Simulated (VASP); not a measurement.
A convergence study with VASP on ZnS (space group no. 216 when undisturbed): a few settings are varied, all else stays as given below, so the limit is that of these other settings. One atom is moved off its site, so that forces are finite.

```
CELL_PARAMETERS angstrom
      0.00000     2.71853     2.71853
      2.71853     0.00000     2.71853
      2.71853     2.71853     0.00000
ATOMIC_POSITIONS crystal
  Zn 0.00531 0.00531 0.00531
  S  0.25000 0.25000 0.25000
```

Calculation: PBE GGA, VASP's PBE PAW potentials (set 64) (plane waves; VASP). The last row used: 300 eV cut-off, 18×18×18 Γ-centred mesh shifted by (0.5, 0.5, 0.5), Fermi-Dirac smearing of 0.020 eV, potentials Zn S.

Gaps are read on the run's mesh. With this half-step shift no mesh holds Γ itself, where zinc-blende ZnS has its direct gap, so every gap below is too large and falls slowly as the points draw nearer to Γ.

| setting | E (eV/atom) | pressure (GPa) | gap on the mesh (eV) | irreducible k-points |
|---|---|---|---|---|
| 2×2×2 mesh | -3.4001 | 0.57 | 3.787 | 5 |
| 3×3×3 mesh | -3.4196 | 0.27 | 3.335 | 16 |
| 4×4×4 mesh | -3.4208 | 0.25 | 2.956 | 30 |
| 5×5×5 mesh | -3.4209 | 0.25 | 2.703 | 58 |
| 6×6×6 mesh | -3.4209 | 0.25 | 2.534 | 91 |
| 7×7×7 mesh | -3.4209 | 0.25 | 2.417 | 144 |
| 8×8×8 mesh | -3.4209 | 0.25 | 2.334 | 204 |
| 9×9×9 mesh | -3.4209 | 0.25 | 2.273 | 290 |
| 10×10×10 mesh | -3.4209 | 0.25 | 2.227 | 385 |
| 11×11×11 mesh | -3.4209 | 0.25 | 2.192 | 512 |
| 12×12×12 mesh | -3.4209 | 0.25 | 2.164 | 650 |
| 14×14×14 mesh | -3.4209 | 0.25 | 2.124 | 1015 |
| 15×15×15 mesh | -3.4209 | 0.25 | 2.109 | 1248 |
| 17×17×17 mesh | -3.4209 | 0.25 | 2.087 | 1794 |
| 18×18×18 mesh | -3.4209 | 0.25 | 2.078 | 2109 |

Left out are rungs that failed or repeat a setting and relaxations that didn't move; long series are thinned to 24 rows.

The structure is a typed ZnS crystal (space group no. 216). The cell was not relaxed at this level, it is distorted from the ideal structure.
